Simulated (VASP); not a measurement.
# SiTe2 in VASP: notebook

The runs below take SiTe2 through single point, with PBE+D3(BJ).

Program: VASP 6.6.1. These are calculated values, not measurements. Logs are shortened: lines on timing, memory, paths and dates and some standing lists are left out, and cuts for length are marked.

## (1) Starting point

The cell holds a slab with vacuum, 3 atoms: a = 3.751 Å, b = 3.751 Å, c = 32.000 Å, α = 90.00°, β = 90.00°, γ = 120.00°.

The cell was built by a generator and needn't be a form met in nature.

## (2) Single point, PBE+D3(BJ)

Contents of INCAR:

```
PREC = Accurate ; ENCUT = 520
EDIFF = 1E-6 ; ISMEAR = 0
SIGMA = 0.1 ; LREAL = False
LASPH = True ; NELM = 100
ALGO = Fast ; ISIF = 2
LWAVE = False ; LCHARG = False
LDIPOL = True ; IDIPOL = 3
DIPOL = 0.5 0.5 0.500 ; GGA = PE
IVDW = 12 ; NBANDS = 15
```

Contents of KPOINTS:

```
Automatic mesh
0
Gamma
  15 15 1
```

Contents of POSCAR:

```
SiTe2
1.0
    3.7508212625      0.0000000000      0.0000000000
   -1.8754106312      3.2483064983      0.0000000000
    0.0000000000      0.0000000000     32.0000000000
Si Te
1 2
Direct
    0.0000000000      0.0000000000      0.5000000000
    0.3333333333      0.6666666667      0.5507774692
    0.6666666667      0.3333333333      0.4492225308
```

Potentials or basis: VASP PAW PBE potentials, release 64 (Si, Te).

Started as:

```bash
cat potpaw_PBE.64/Si/POTCAR potpaw_PBE.64/Te/POTCAR > POTCAR
mpirun -np 1 vasp_std > vasp.out
```

OUTCAR:

```text
PREC = Accurate
   ENCUT = 520
   EDIFF = 1E-6
   ISMEAR = 0
   LREAL = False
   LASPH = True
   NELM = 100
   ISIF = 2
   GGA = PE
   IVDW = 12
 IVDW          = 12

 ion  position               nearest neighbor table
   1  0.000  0.000  0.500-   2 2.71   3 2.71   2 2.71   3 2.71   3 2.71   2 2.71
   2  0.333  0.667  0.551-   1 2.71   1 2.71   1 2.71
   3  0.667  0.333  0.449-   1 2.71   1 2.71   1 2.71

  LATTYP: Found a hexagonal cell.
 ALAT       =     3.7508212625
 C/A-ratio  =     8.5314649141

  Lattice vectors:

 A1 = (   3.7508212625,   0.0000000000,   0.0000000000)
 A2 = (  -1.8754106312,   3.2483064983,   0.0000000000)
 A3 = (   0.0000000000,   0.0000000000,  32.0000000000)

Analysis of symmetry for initial positions (statically):
=====================================================================
 Subroutine PRICEL returns:
 Original cell was already a primitive cell.

 Routine SETGRP: Setting up the symmetry group for a
 hexagonal supercell.

 Subroutine GETGRP returns: Found 12 space group operations
 (whereof 12 operations were pure point group operations)
 out of a pool of 24 trial point group operations.

The static configuration has the point symmetry D_3d.

Analysis of symmetry for dynamics (positions and initial velocities):
=====================================================================
 Subroutine PRICEL returns:
 Original cell was already a primitive cell.

 Routine SETGRP: Setting up the symmetry group for a
 hexagonal supercell.

 Subroutine GETGRP returns: Found 12 space group operations
 (whereof 12 operations were pure point group operations)
 out of a pool of 24 trial point group operations.

The dynamic configuration has the point symmetry D_3d.

 Subroutine INISYM returns: Found 12 space group operations
 (whereof 12 operations are pure point group operations),
 and found     1 'primitive' translations

----------------------------------------------------------------------------------------

                                     Primitive cell

  volume of cell :     389.8821

  direct lattice vectors                    reciprocal lattice vectors
     3.750821263  0.000000000  0.000000000     0.266608279  0.153926361  0.000000000
    -1.875410631  3.248306498  0.000000000     0.000000000  0.307852723  0.000000000
     0.000000000  0.000000000 32.000000000     0.000000000  0.000000000  0.031250000

  length of vectors
     3.750821263  3.750821262 32.000000000     0.307852723  0.307852723  0.031250000

  position of ions in fractional coordinates (direct lattice)
     0.000000000  0.000000000  0.500000000
     0.333333333  0.666666667  0.550777469
     0.666666667  0.333333333  0.449222531

  ion indices of the primitive-cell ions
   primitive index   ion index
                 1           1
                 2           2
                 3           3

----------------------------------------------------------------------------------------

 KPOINTS: Automatic mesh

Automatic generation of k-mesh.
 Grid dimensions read from file:
 generate k-points for:   15   15    1

 Generating k-lattice:

  Cartesian coordinates                     Fractional coordinates (reciprocal lattice)
     0.017773885  0.010261757  0.000000000     0.066666667  0.000000000  0.000000000
     0.000000000  0.020523515  0.000000000     0.000000000  0.066666667  0.000000000
     0.000000000  0.000000000  0.031250000     0.000000000  0.000000000  1.000000000

  Length of vectors
     0.020523515  0.020523515  0.031250000

  Shift w.r.t. Gamma in fractional coordinates (k-lattice)
     0.000000000  0.000000000  0.000000000

 Subroutine IBZKPT returns following result:
 ===========================================

 Found     27 irreducible k-points:

 Following reciprocal coordinates:
            Coordinates               Weight
  0.000000  0.000000  0.000000      1.000000
  0.066667 -0.000000  0.000000      6.000000
  0.133333 -0.000000  0.000000      6.000000
  0.200000 -0.000000  0.000000      6.000000
  0.266667 -0.000000  0.000000      6.000000
  0.333333 -0.000000  0.000000      6.000000
[... 16 lines left out ...]
  0.333333  0.200000  0.000000     12.000000
  0.400000  0.200000  0.000000      6.000000
 [... further k-points ...]
   k-points           NKPTS =     27   k-points in BZ     NKDIM =     27   number of bands    NBANDS=     15
   number of dos      NEDOS =    301   number of ions     NIONS =      3
   total plane-waves  NPLWV = 188160
   dimension x,y,z NGX =    28 NGY =   28 NGZ =  240
   dimension x,y,z NGXF=    56 NGYF=   56 NGZF=  480
   ions per type =               1   2
   NGX,Y,Z   is equivalent  to a cutoff of  12.41, 12.41, 12.47 a.u.
   NGXF,Y,Z  is equivalent  to a cutoff of  24.82, 24.82, 24.94 a.u.
 SYSTEM =  unknown system
   PREC   = accura    normal or accurate (medium, high low for compatibility)
   ISTART =      0    job   : 0-new  1-cont  2-samecut
   ICHARG =      2    charge: 1-file 2-atom 10-const
   ISPIN  =      1    spin polarized calculation?
   LNONCOLLINEAR =      F non collinear calculations
   LSORBIT =      F    spin-orbit coupling
   LASPH  =      T    aspherical Exc in radial PAW
   ENCUT  =  520.0 eV  38.22 Ry    6.18 a.u.   6.97  6.97 59.50*2*pi/ulx,y,z
   NELM   =    100;   NELMIN=  2; NELMDL= -5     # of ELM steps
   EDIFF  = 0.1E-05   stopping-criterion for ELM
   LREAL  =      F    real-space projection
   EDIFFG = 0.1E-04   stopping-criterion for IOM
   NSW    =      0    number of steps for IOM
   IBRION =     -1    ionic relax: 0-MD 1-quasi-New 2-CG
   NFREE  =      0    steps in history (QN), initial steepest desc. (CG)
   ISIF   =      2    stress and relaxation
   ISYM   =      2    0-nonsym 1-usesym 2-fastsym
   POTIM  = 0.5000    time-step for ionic-motion
   TEBEG  =    0.0;   TEEND  =   0.0 temperature during run
   PSTRESS=    0.0 pullay stress
   NELECT =      16.0000    total number of electrons
   NUPDOWN=      -1.0000    fix difference up-down
   EMIN   =  10.00;   EMAX   =-10.00  energy-range for DOS
   EFERMI =   0.00;   METHOD = LEGACY
   ISMEAR =     0;   SIGMA  =   0.10  broadening in eV -4-tet -1-fermi 0-gaus
   EFERMI_NEDOS =   21; number of points for ismear=-14 and -15
   IALGO  =     68    algorithm
   IMIX   =      4    mixing-type and parameters
     AMIX     =   0.40;   BMIX     =  1.00
     AMIX_MAG =   1.60;   BMIX_MAG =  1.00
  volume/ion in A,a.u.               =     129.96       877.02
  Fermi-wavevector in a.u.,A,eV,Ry     =   0.564682  1.067094  4.338427  0.318865
  Thomas-Fermi vector in A             =   1.602344
   LORBIT       =      0    0 simple, 1 ext, 2 COOP (PROOUT), +10 PAW based schemes
   GGA     = PE    functional components
   LHFCALC =     F    Hartree Fock is set to
   AEXX    =    0.0000 exact exchange contribution
   IVDW    =    12    specifies the selected vdW correction
   LEPSILON=     F    determine dielectric tensor
   LRPA    =     F    only Hartree local field effects (RPA)
 non-spin polarized calculation
 RMM-DIIS sequential band-by-band and
 Gauss-broadening in eV      SIGMA  =   0.10
  energy-cutoff  :      520.00
  volume of cell :      389.88
 maximum number of plane-waves:     10552
 NGX is ok and might be reduce to    28
   NGX = 13   NGY = 13   NGZ =119

 dipolmoment           0.000000      0.000000      0.000000 electrons x Angstroem

 number of electron      15.9999999 magnetization

 dipolmoment           0.000000      0.000000     -0.000000 electrons x Angstroem

 Free energy of the ion-electron system (eV)
  ---------------------------------------------------
  ext. energy  EPLUGINS =         0.00000000
  ---------------------------------------------------
  free energy    TOTEN  =       -11.53073246 eV

  energy without entropy =      -11.52274443  energy(sigma->0) =      -11.52673845

 E-fermi :  -2.4476     XC(G=0):  -2.3430

 val. band max:       -2.4504811407   @ k =   0.0667   0.0667   0.0000
 cond. band min:      -2.3527374024   @ k =   0.0000   0.0000   0.0000
 fundamental gap:      0.0977437383
 Fermi energy:        -2.4476282684

 k-point     1 :       0.0000    0.0000    0.0000
  band No.  band energies     occupation
      1     -15.9575      2.00000
      2     -14.1323      2.00000
      3      -8.6234      2.00000
      4      -4.4544      2.00000
      5      -2.9513      2.00000
      6      -2.9513      2.00000
      7      -2.3527      0.17961
      8      -2.3527      0.17961
      9      -0.9705      0.00000
     10       0.7600      0.00000
     11       0.8937      0.00000
     12       0.8937      0.00000
     13       1.5952      0.00000
     14       1.9885      0.00000
     15       2.3716      0.00000

 k-point     2 :       0.0667   -0.0000    0.0000
  band No.  band energies     occupation
      1     -15.9018      2.00000
      2     -14.0891      2.00000
      3      -8.6016      2.00000
      4      -4.4225      2.00000
      5      -3.6329      2.00000
      6      -3.2202      2.00000
      7      -2.6676      1.99813
      8      -2.2201      0.00129
      9      -0.5599      0.00000
     10       0.6700      0.00000
     11       0.9642      0.00000
     12       1.1745      0.00000
     13       1.7323      0.00000
     14       2.0495      0.00000
     15       2.4369      0.00000
[... 365 lines left out ...]
      3     -10.2344      2.00000
      4      -7.5236      2.00000
      5      -6.5246      2.00000
      6      -5.8307      2.00000
      7      -4.3162      2.00000
      8      -3.5424      2.00000
      9      -1.5948      0.00000
     10       0.8363      0.00000
     11       1.6859      0.00000
     12       2.6867      0.00000
     13       2.7573      0.00000
     14       4.4277      0.00000
     15       4.6420      0.00000

 k-point    24 :       0.4000    0.2000    0.0000
  band No.  band energies     occupation
      1     -13.3223      2.00000
      2     -13.0924      2.00000
      3     -10.4159      2.00000
      4      -7.5601      2.00000
      5      -6.6542      2.00000
      6      -5.9002      2.00000
      7      -4.0574      2.00000
      8      -3.8107      2.00000
      9      -1.7006      0.00000
     10       1.1057      0.00000
     11       1.3851      0.00000
     12       2.5952      0.00000
     13       2.7421      0.00000
     14       4.8854      0.00000
     15       5.2334      0.00000

 [... further k-points ...]

------------------------ aborting loop because EDIFF is reached ----------------------------------------

 vacuum level on the upper side and lower side of the slab       (xc-potential included)        -0.121        -0.121

 Edisp (eV)   -0.94432

 E8    (eV) :    -0.4465

  FORCE on cell =-STRESS in cart. coord.  units (eV):
  Direction    XX          YY          ZZ          XY          YZ          ZX
  --------------------------------------------------------------------------------------
  -------------------------------------------------------------------------------------
  Total       0.03063     0.03063     0.06908     0.00000     0.00000    -0.00000
  in kB       0.12589     0.12589     0.28389     0.00000     0.00000    -0.00000
  external pressure =        0.18 kB  Pullay stress =        0.00 kB

 VOLUME and BASIS-vectors are now :
 -----------------------------------------------------------------------------
  energy-cutoff  :      520.00
  volume of cell :      389.88
      direct lattice vectors                 reciprocal lattice vectors
     3.750821263  0.000000000  0.000000000     0.266608279  0.153926361  0.000000000
    -1.875410631  3.248306498  0.000000000     0.000000000  0.307852723  0.000000000
     0.000000000  0.000000000 32.000000000     0.000000000  0.000000000  0.031250000

 POSITION                                       TOTAL-FORCE (eV/Angst)
 -----------------------------------------------------------------------------------
      0.00000      0.00000     16.00000         0.000000      0.000000      0.000000
     -0.00000      2.16554     17.62488        -0.000000      0.000000      0.023170
      1.87541      1.08277     14.37512         0.000000     -0.000000     -0.023170
 -----------------------------------------------------------------------------------
    total drift:                                0.000000     -0.000000     -0.000000

  FREE ENERGIE OF THE ION-ELECTRON SYSTEM (eV)
  ---------------------------------------------------
  free  energy   TOTEN  =       -12.4750492501 eV

  energy  without entropy=      -12.4670612242  energy(sigma->0) =      -12.47105524

 vacuum level on the upper side and lower side of the slab         2.299         2.299
```

Run time: 3.6 min. Hardware: 1 thread of Intel Xeon Platinum 8559C (Emerald Rapids), shared host; peak memory 0.54 GiB.

Results:

```yaml
Free_energy: -12.4750 eV
Largest_force: 0.023 eV/Å
Band_gap_on_the_k_mesh: none (metal or under the smearing width)
Dispersion_energy_per_atom: -0.315 eV
```

Forces on the atoms (eV/Å):
```
Si   0.000  0.000  0.000
Te   0.000  0.000  0.023
Te   0.000  0.000 -0.023
```

Levels at points of the mesh, in eV from the Fermi level:
| k point | band 4 | band 5 | band 6 | band 7 | band 8 | band 9 | band 10 | band 11 | band 12 | band 13 |
| --- | --- | --- | --- | --- | --- | --- | --- | --- | --- | --- |
| (0.00, 0.00, 0.00) | -2.01 | -0.50 | -0.50 | 0.09 | 0.09 | 1.48 | 3.21 | 3.34 | 3.34 | 4.04 |

Spin-orbit coupling is left out, which matters for the levels of Te.

## (3) Single point, PBE+D3(BJ)

Contents of INCAR:

```
SYSTEM = SiTe2
  PREC = Accurate
  ENCUT = 520
  EDIFF = 1E-6
  ISMEAR = 0
  SIGMA = 0.1
  LREAL = .False.
  LASPH = .True.
  NELM = 100
  ALGO = Fast
  ISIF = 2
  LWAVE = .False.
  LCHARG = .True.
  LDIPOL = .True.
  IDIPOL = 3
  DIPOL = 0.5 0.5 0.500
  GGA = PE
  IVDW = 12
  LELF = .True.
  LVHAR = .True.
  LVACPOTAV = .True.
  NBANDS = 15
```

Contents of KPOINTS:

```
regular mesh
0
Gamma
  15 15 1
  0 0 0
```

POSCAR is that of step 2.

Potentials or basis: VASP PAW PBE potentials, release 64 (Si, Te).

Started as:

```bash
cat potpaw_PBE.64/Si/POTCAR potpaw_PBE.64/Te/POTCAR > POTCAR
mpirun -np 1 vasp_std > vasp.out
```

OUTCAR:

```text
SYSTEM = SiTe2
   PREC = Accurate
   ENCUT = 520
   EDIFF = 1E-6
   ISMEAR = 0
   LREAL = .False.
   LASPH = .True.
   NELM = 100
   ISIF = 2
   GGA = PE
   IVDW = 12
 IVDW          = 12

 ion  position               nearest neighbor table
   1  0.000  0.000  0.500-   2 2.71   3 2.71   2 2.71   3 2.71   3 2.71   2 2.71
   2  0.333  0.667  0.551-   1 2.71   1 2.71   1 2.71
   3  0.667  0.333  0.449-   1 2.71   1 2.71   1 2.71

  LATTYP: Found a hexagonal cell.
 ALAT       =     3.7508212625
 C/A-ratio  =     8.5314649141

  Lattice vectors:

[... 636 lines left out ...]
  --------------------------------------------------------------------------------------
  -------------------------------------------------------------------------------------
  Total       0.03063     0.03063     0.06908     0.00000     0.00000    -0.00000
  in kB       0.12589     0.12589     0.28389     0.00000     0.00000    -0.00000
  external pressure =        0.18 kB  Pullay stress =        0.00 kB

 VOLUME and BASIS-vectors are now :
 -----------------------------------------------------------------------------
  energy-cutoff  :      520.00
  volume of cell :      389.88
      direct lattice vectors                 reciprocal lattice vectors
     3.750821263  0.000000000  0.000000000     0.266608279  0.153926361  0.000000000
    -1.875410631  3.248306498  0.000000000     0.000000000  0.307852723  0.000000000
     0.000000000  0.000000000 32.000000000     0.000000000  0.000000000  0.031250000

 POSITION                                       TOTAL-FORCE (eV/Angst)
 -----------------------------------------------------------------------------------
      0.00000      0.00000     16.00000         0.000000      0.000000      0.000000
     -0.00000      2.16554     17.62488        -0.000000      0.000000      0.023170
      1.87541      1.08277     14.37512         0.000000     -0.000000     -0.023170
 -----------------------------------------------------------------------------------
    total drift:                                0.000000     -0.000000     -0.000000

  FREE ENERGIE OF THE ION-ELECTRON SYSTEM (eV)
  ---------------------------------------------------
  free  energy   TOTEN  =       -12.4750492501 eV

  energy  without entropy=      -12.4670612242  energy(sigma->0) =      -12.47105524

 vacuum level on the upper side and lower side of the slab         2.354         2.354
```

stdout:

```text
POSCAR found type information on POSCAR SiTe
 POSCAR found :  2 types and       3 ions
 scaLAPACK will be used
 LDA part: xc-table for (Slater+PW92), standard interpolation
 POSCAR, INCAR and KPOINTS ok, starting setup
 FFT: planning ... GRIDC
 FFT: planning ... GRID_SOFT
 FFT: planning ... GRID
 WAVECAR not read
 entering main loop
 -----------------------------------------------------------------------------
|                                                                             |
|           W    W    AA    RRRRR   N    N  II  N    N   GGGG   !!!           |
|           W    W   A  A   R    R  NN   N  II  NN   N  G    G  !!!           |
|           W    W  A    A  R    R  N N  N  II  N N  N  G       !!!           |
|           W WW W  AAAAAA  RRRRR   N  N N  II  N  N N  G  GGG   !            |
|           WW  WW  A    A  R   R   N   NN  II  N   NN  G    G                |
|           W    W  A    A  R    R  N    N  II  N    N   GGGG   !!!           |
|                                                                             |
|     Did not find any points to average over, which means that no vacuum     |
|     field-free region was found. Please increase the size of  your cell     |
|     in the dimension of the dipole correction to obtain accurate            |
|     workfunction values.                                                    |
|                                                                             |
 -----------------------------------------------------------------------------
```

Wall time 4.5 min (1 thread of Intel Xeon Platinum 8559C (Emerald Rapids), shared host); peak memory 0.54 GiB.

Results:

* Free energy: -12.4750 eV
* Largest force: 0.023 eV/Å
* Band gap on the k mesh: none (metal or under the smearing width)
* Dispersion energy per atom: -0.315 eV
* Work function of the upper face: 4.80 eV
* Work function of the lower face: 4.80 eV

Forces on the atoms (eV/Å):
```
Si   0.000  0.000  0.000
Te   0.000  0.000  0.023
Te   0.000  0.000 -0.023
```

Levels at points of the mesh, in eV from the Fermi level:
| k point | band 6 | band 7 | band 8 | band 9 | band 10 | band 11 |
| --- | --- | --- | --- | --- | --- | --- |
| (0.00, 0.00, 0.00) | -0.50 | 0.09 | 0.09 | 1.48 | 3.21 | 3.34 |

[end of part 1 of 2]
